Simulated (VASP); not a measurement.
All values below come from rev-vdW-DF2, VASP's PBE PAW potentials (set 64) (plane waves; VASP 6.6.1).

The input files of a VASP run:

**KPOINTS**
```
Automatic mesh
0
Gamma
7 7 7
0 0 0
```

### INCAR
```
# general
SYSTEM    =  EuS
PREC      =  Accurate
ENCUT     =  520   # plane-wave cut-off (eV)
LREAL     =  F   # projection in real space or not
LASPH     =  T

# electronic loop
EDIFF     =  1E-6
NELM      =  100   # most electronic steps
ALGO      =  Normal   # blocked Davidson
LMAXMIX   =  6   # l cut-off of mixed one-centre charges

# smearing
ISMEAR    =  0   # Gaussian
SIGMA     =  0.05

# functional
GGA       =  MK
LUSE_VDW  =  T
AGGAC     =  0.0
PARAM1    =  0.1234568
PARAM2    =  0.7114
ZAB_VDW   =  -1.8867

# ions
IBRION    =  2   # conjugate gradients
NSW       =  60
ISIF      =  3   # ions, shape and volume
EDIFFG    =  -0.01

# output
LWAVE     =  F
LCHARG    =  F
```

**POSCAR**
```
EuS
1.0
  0.0000000000   2.9122166268   2.9122166268
  2.9122166268   0.0000000000   2.9122166268
  2.9122166268   2.9122166268   0.0000000000
Eu S
1 1
direct
  0.0000000000   0.0000000000   0.0000000000
  0.5000000000   0.5000000000   0.5000000000
```

POTCAR, in this order: Eu_2 S (PBE.64 set). Program: vasp_std.

Output

### OUTCAR
```
 ion  position               nearest neighbor table
   1  0.000  0.000  0.000-   2 2.91   2 2.91   2 2.91   2 2.91   2 2.91   2 2.91
   2  0.500  0.500  0.500-   1 2.91   1 2.91   1 2.91   1 2.91   1 2.91   1 2.91
  LATTYP: Found a face centered cubic cell.
 ALAT       =     5.8244332536
 Subroutine PRICEL returns:
 Original cell was already a primitive cell.
 Subroutine GETGRP returns: Found 48 space group operations
The static configuration has the point symmetry O_h .
The dynamic configuration has the point symmetry O_h .
 Subroutine INISYM returns: Found 48 space group operations
 Subroutine IBZKPT returns following result:
 Found     20 irreducible k-points:

 Following reciprocal coordinates:
            Coordinates               Weight
  0.000000  0.000000  0.000000      1.000000
  0.142857  0.000000  0.000000      8.000000
  0.285714  0.000000  0.000000      8.000000
  0.428571  0.000000  0.000000      8.000000
  0.142857  0.142857  0.000000      6.000000
  0.285714  0.142857  0.000000     24.000000
  0.428571  0.142857  0.000000     24.000000
 -0.428571  0.142857  0.000000     24.000000
 -0.285714  0.142857  0.000000     24.000000
 -0.142857  0.142857  0.000000     12.000000
  0.285714  0.285714  0.000000      6.000000
  0.428571  0.285714  0.000000     24.000000
 -0.428571  0.285714  0.000000     24.000000
 -0.285714  0.285714  0.000000     12.000000
  0.428571  0.428571  0.000000      6.000000
 -0.428571  0.428571  0.000000     12.000000
  0.428571  0.285714  0.142857     24.000000
 -0.428571  0.285714  0.142857     48.000000
 -0.428571  0.428571  0.142857     24.000000
 -0.285714  0.428571  0.142857     24.000000
   k-points           NKPTS =     20   k-points in BZ     NKDIM =     20   number of bands    NBANDS=     11
   number of dos      NEDOS =    301   number of ions     NIONS =      2
   total plane-waves  NPLWV =  32768
   dimension x,y,z NGX =    32 NGY =   32 NGZ =   32
...
```

File OSZICAR:
```
       N       E                     dE             d eps       ncg     rms          rms(c)
DAV:   1     0.816529650433E+02    0.81653E+02   -0.59404E+03   448   0.113E+03
DAV:   2    -0.107581575297E+01   -0.82729E+02   -0.78122E+02   677   0.307E+02
DAV:   3    -0.753158785520E+01   -0.64558E+01   -0.63830E+01   700   0.664E+01
DAV:   4    -0.763877744297E+01   -0.10719E+00   -0.10696E+00   736   0.753E+00
DAV:   5    -0.763969027973E+01   -0.91284E-03   -0.91192E-03   649   0.699E-01    0.144E+01
DAV:   6    -0.733634999685E+01    0.30334E+00   -0.93104E-01   696   0.571E+00    0.101E+01
DAV:   7    -0.734561502395E+01   -0.92650E-02   -0.17691E-01   760   0.281E+00    0.325E+00
DAV:   8    -0.734533238174E+01    0.28264E-03   -0.26092E-02   693   0.110E+00    0.140E-01
DAV:   9    -0.734548635715E+01   -0.15398E-03   -0.76788E-04   589   0.233E-01    0.101E-01
DAV:  10    -0.734565570967E+01   -0.16935E-03   -0.29510E-04   640   0.124E-01    0.762E-02
DAV:  11    -0.734564582043E+01    0.98892E-05   -0.94083E-05   720   0.615E-02    0.203E-02
DAV:  12    -0.734564639864E+01   -0.57821E-06   -0.25964E-06   555   0.146E-02
   1 F= -.73456464E+01 E0= -.73456464E+01  d E =-.734565E+01
```

**OUTCAR**
```
------------------------ aborting loop because EDIFF is reached ----------------------------------------
  FORCE on cell =-STRESS in cart. coord.  units (eV):
  Direction    XX          YY          ZZ          XY          YZ          ZX
  --------------------------------------------------------------------------------------
  Total        0.0016654      0.0016654      0.0016654     -0.0000000      0.0000000     -0.0000000
  in kB        0.0540161      0.0540161      0.0540161     -0.0000000      0.0000000     -0.0000000
  external PRESSURE =       0.0540161 kB  Pullay stress =       0.0000000 kB
  volume of cell :       49.40
      direct lattice vectors                 reciprocal lattice vectors
     0.000000000  2.912216627  2.912216627    -0.171690524  0.171690524  0.171690524
     2.912216627  0.000000000  2.912216627     0.171690524 -0.171690524  0.171690524
     2.912216627  2.912216627  0.000000000     0.171690524  0.171690524 -0.171690524
  FREE ENERGIE OF THE ION-ELECTRON SYSTEM (eV)
  ---------------------------------------------------
  free  energy   TOTEN  =        -7.3456463986 eV

  energy  without entropy=       -7.3456463986  energy(sigma->0) =       -7.34564640

 reached required accuracy - stopping structural energy minimisation
```
(Selected blocks of OUTCAR.)

File OUTCAR:
```
 val. band max:        2.0293104601   @ k =   0.0000   0.0000   0.0000

 cond. band min:       3.9758058889   @ k =   0.4286   0.4286   0.0000


 Fermi energy:         2.2487787893

 k-point     1 :       0.0000    0.0000    0.0000
  band No.  band energies     occupation
      1     -13.9343      2.00000
      2     -13.9343      2.00000
      3     -13.9343      2.00000
      4      -9.1005      2.00000
      5       2.0293      2.00000
      6       2.0293      2.00000
      7       2.0293      2.00000
      8       6.0252      0.00000
      9       6.0252      0.00000
     10       6.0252      0.00000
     11       6.0494      0.00000

 k-point     2 :       0.1429    0.0000    0.0000
  band No.  band energies     occupation
      1     -14.0597      2.00000
      2     -13.9410      2.00000
      3     -13.9410      2.00000
      4      -8.8799      2.00000
      5       1.2353      2.00000
      6       1.6666      2.00000
      7       1.6666      2.00000
      8       6.0542      0.00000
      9       6.3994      0.00000
     10       6.3994      0.00000
     11       7.0399      0.00000

 k-point     3 :       0.2857    0.0000    0.0000
  band No.  band energies     occupation
      1     -14.3136      2.00000
      2     -13.9560      2.00000
      3     -13.9560      2.00000
      4      -8.3927      2.00000
      5      -0.0163      2.00000
      6       1.0489      2.00000
      7       1.0489      2.00000
      8       6.4200      0.00000
      9       7.4063      0.00000
     10       7.4063      0.00000
     11       8.7044      0.00000

 k-point     4 :       0.4286    0.0000    0.0000
  band No.  band energies     occupation
      1     -14.4957      2.00000
      2     -13.9678      2.00000
      3     -13.9678      2.00000
      4      -7.9976      2.00000
      5      -0.8193      2.00000
      6       0.6614      2.00000
      7       0.6614      2.00000
      8       7.3519      0.00000
      9       8.7513      0.00000
...
```

The 4f electrons are frozen in the core of the lanthanide potential, so 4f levels, which can set the real gap, and their magnetism are missing.

The compound is EuS in the rock salt structure. It was relaxed first, which changed the volume by -7 %. The start is the result of an earlier pass.
